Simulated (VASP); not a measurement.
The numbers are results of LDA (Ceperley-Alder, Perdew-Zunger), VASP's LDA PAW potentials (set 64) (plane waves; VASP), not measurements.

The input files of a VASP run:

### KPOINTS
```
K-points
0
Gamma
7 7 7
```

POSCAR:
```
CsBr
1
    3.8176997708    -0.0000000000     0.0000000000
   -0.0000000000     3.8176997708    -0.0000000000
    0.0000000000     0.0000000000     3.8176997708
Cs Br
1 1
Direct
  0.0000000000   0.0000000000   0.0000000000
  0.5000000000   0.5000000000   0.5000000000
```

INCAR:
```
PREC = Accurate
LCHARG = .FALSE.
LREAL = .FALSE.   # projection in real space or not
ENCUT = 500
IBRION = 2
LWAVE = .FALSE.
PSTRESS = 100
SIGMA = 0.05   # width (eV)
EDIFF = 1E-6
ISIF = 3   # ions, shape and volume
EDIFFG = -0.02   # ionic stop
ISMEAR = 0
ALGO = Normal   # blocked Davidson
NSW = 40   # most ionic steps
SYSTEM = CsBr
LMAXMIX = 4
LASPH = .TRUE.
NELM = 100   # most electronic steps
```

POTCAR, in this order: Cs_sv Br (LDA.64 set). Program: vasp_std.

Unless said otherwise, spin-orbit coupling is left out, though it shifts the bands of the heavy elements here.

Question: What does the run give for the energy per atom (σ→0) and band gap (on the k-mesh)?

Answer: 
```
Property                           Value
------------------------  --------------
energy per atom (σ→0)     -3.206 eV/atom
band gap (on the k-mesh)         3.78 eV
```

OSZICAR:
```
...
DAV:   6    -0.644591182834E+01    0.18638E+00   -0.28275E-01   512   0.336E+00    0.147E+00
DAV:   7    -0.641417184301E+01    0.31740E-01   -0.13767E-01   588   0.227E+00    0.616E-01
DAV:   8    -0.641268169192E+01    0.14902E-02   -0.99010E-03   560   0.712E-01    0.855E-02
DAV:   9    -0.641249293085E+01    0.18876E-03   -0.26133E-04   564   0.137E-01    0.574E-02
DAV:  10    -0.641248686366E+01    0.60672E-05   -0.13749E-04   560   0.694E-02    0.215E-02
DAV:  11    -0.641248525648E+01    0.16072E-05   -0.27800E-05   548   0.346E-02    0.439E-03
DAV:  12    -0.641248464072E+01    0.61576E-06   -0.20033E-06   508   0.117E-02
   1 F= -.29395650E+01 E0= -.29395650E+01  d E =-.293957E+01
```

The compound is CsBr in the CsCl type structure. It was relaxed first under an external pressure of 10 GPa. F and E0 on the last line of OSZICAR include the pressure-volume term, so they are enthalpies; the energy per atom leaves it out.
